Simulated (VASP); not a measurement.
Output of a VASP run:

File OSZICAR:
```
       N       E                     dE             d eps       ncg     rms          rms(c)
DAV:   1    -0.349183582365E+01   -0.34918E+01   -0.27697E-06   400   0.226E-03    0.143E-04
DAV:   2    -0.349183583671E+01   -0.13054E-07   -0.39356E-08   388   0.702E-04    0.144E-04
DAV:   3    -0.349183584091E+01   -0.41996E-08   -0.78118E-09   340   0.445E-04    0.118E-04
DAV:   4    -0.349183584866E+01   -0.77507E-08   -0.10569E-08   334   0.441E-04
   1 F= -.34918358E+01 E0= -.34924578E+01  d E =0.186585E-02
```

OUTCAR:
```
------------------------ aborting loop because EDIFF is reached ----------------------------------------
  FORCE on cell =-STRESS in cart. coord.  units (eV):
  Direction    XX          YY          ZZ          XY          YZ          ZX
  --------------------------------------------------------------------------------------
  Total       -0.2888292     -0.2540268      0.1288497      0.0492181      0.0000000     -0.0000000
  in kB       -0.6539246     -0.5751300      0.2917226      0.1114324      0.0000000     -0.0000000
  external PRESSURE =      -0.3124440 kB  Pullay stress =       0.0000000 kB
  volume of cell :      707.66
      direct lattice vectors                 reciprocal lattice vectors
     4.912431150  0.000000000  0.000000000     0.203565194  0.071971181  0.000000000
    -1.637477385  4.631484380  0.000000000     0.000000000  0.215913499  0.000000000
     0.000000000  0.000000000 31.103363947     0.000000000  0.000000000  0.032150863
 POSITION                                       TOTAL-FORCE (eV/Angst)
 -----------------------------------------------------------------------------------
      3.27495      1.15787      9.53520         0.000000      0.000000     -0.013051
     -0.00000      3.47361     13.54620        -0.000000      0.000000      0.003445
      3.27495      1.15787     17.55716         0.000000      0.000000     -0.003445
     -0.00000      3.47361     21.56816        -0.000000      0.000000      0.013051
 -----------------------------------------------------------------------------------
    total drift:                                0.000000     -0.000000      0.000000
  FREE ENERGIE OF THE ION-ELECTRON SYSTEM (eV)
  ---------------------------------------------------
  free  energy   TOTEN  =        -3.4918358487 eV

  energy  without entropy=       -3.4937017003  energy(sigma->0) =       -3.49245780

 total charge

# of ion       s       p       d       tot
------------------------------------------
    1        1.966   5.322   0.004   7.292
    2        1.963   5.326   0.005   7.294
    3        1.963   5.326   0.005   7.294
    4        1.966   5.322   0.004   7.292
--------------------------------------------------
tot          7.858  21.296   0.018  29.172
```
(Selected blocks of OUTCAR.)

POSCAR:
```
Rb(110) slab
1
    4.9124311498     0.0000000000     0.0000000000
   -1.6374773846     4.6314843797     0.0000000000
    0.0000000000     0.0000000000    31.1033639474
Rb
4
Direct
  0.7500000000   0.2500000000   0.3065650000
  0.2500000000   0.7500000000   0.4355220000
  0.7500000000   0.2500000000   0.5644780000
  0.2500000000   0.7500000000   0.6934350000
```

Question: Write an INCAR and KPOINTS that could have produced this output.

Answer: One answer among several that fit: the input of the run itself, PBE GGA, plane waves, VASP's PBE PAW potentials (set 64).

File KPOINTS:
```
Automatic
0
G
6 6 1
0 0 0
```

**INCAR**
```
SYSTEM = Rb(110) slab
PREC = Normal
ENCUT = 400
EDIFF = 1E-6
NELM = 100
ALGO = Normal
LREAL = .FALSE.
LASPH = .TRUE.
ISMEAR = 1
SIGMA = 0.1
GGA = PE
LMAXMIX = 4
LWAVE = .FALSE.
LCHARG = .FALSE.
NELMIN = 4
LDIPOL = .TRUE.
IDIPOL = 3
DIPOL = 0.5 0.5 0.5
LVHAR = .TRUE.
LORBIT = 11
```

POTCAR, in this order: Rb_sv (PBE.64 set). Program: vasp_std. Read from the step before: WAVECAR.

The cell is a thin slab with vacuum, built from Rb (bcc): (110) face.
